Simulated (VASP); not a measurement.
Method: PBE GGA, VASP's PBE PAW potentials (set 64) (plane waves; VASP 6.6.1).

The input files of a VASP run:

**POSCAR**
```
SrF2
1
    0.0000000000     2.9580000000     2.9580000000
    2.9580000000     0.0000000000     2.9580000000
    2.9580000000     2.9580000000     0.0000000000
Sr F
1 2
Direct
 -0.0118323191   0.0118323191   0.0287356322
  0.2500000000   0.2500000000   0.2500000000
  0.7500000000   0.7500000000   0.7500000000
```

KPOINTS:
```
kpoints
0
G
  5 5 5
```

INCAR:
```
! general
SYSTEM  = SrF2
PREC    = Accurate
ENCUT   = 520   ! plane-wave cut-off (eV)
LREAL   = .FALSE.   ! projection in real space or not
LASPH   = .TRUE.   ! aspherical one-centre terms

! electronic loop
EDIFF   = 1E-6   ! SCF stop (eV)
NELM    = 100
ALGO    = Normal
LMAXMIX = 4   ! l cut-off of mixed one-centre charges

! smearing
ISMEAR  = 0   ! Gaussian
SIGMA   = 0.05   ! width (eV)

! functional
GGA     = PE   ! PBE

! ions
IBRION  = 2
NSW     = 40   ! most ionic steps
ISIF    = 3   ! ions, shape and volume
EDIFFG  = -0.01   ! ionic stop

! output
LWAVE   = .FALSE.
LCHARG  = .FALSE.
```

POTCAR, in this order: Sr_sv F (PBE.64 set). Program: vasp_std.

Energy and stress use the plane-wave basis of the starting cell.

**Question.** Estimate the energy per atom (σ→0), volume per atom.

**Answer.** 
```
Property                        Value
---------------------  --------------
energy per atom (σ→0)  -5.691 eV/atom
volume per atom        16.82 Å^3/atom
```

OSZICAR:
```
...
   7 F= -.17074289E+02 E0= -.17074289E+02  d E =-.232303E-03
       N       E                     dE             d eps       ncg     rms          rms(c)
DAV:   1    -0.170745461599E+02   -0.25770E-03   -0.44578E-02  1248   0.196E+00    0.120E-01
DAV:   2    -0.170744216222E+02    0.12454E-03   -0.71811E-04  1816   0.241E-01    0.738E-02
DAV:   3    -0.170743293322E+02    0.92290E-04   -0.13337E-04  1808   0.121E-01    0.108E-02
DAV:   4    -0.170743293889E+02   -0.56719E-07   -0.11215E-05  1504   0.316E-02    0.490E-03
DAV:   5    -0.170743294077E+02   -0.18760E-07   -0.53209E-07   808   0.803E-03
   8 F= -.17074329E+02 E0= -.17074329E+02  d E =-.273137E-03
```

The compound is SrF2 in the fluorite structure. In the starting cell atoms are displaced from their ideal sites. This run relaxes it. Symmetry was kept, so distortions that lower it aren't found.
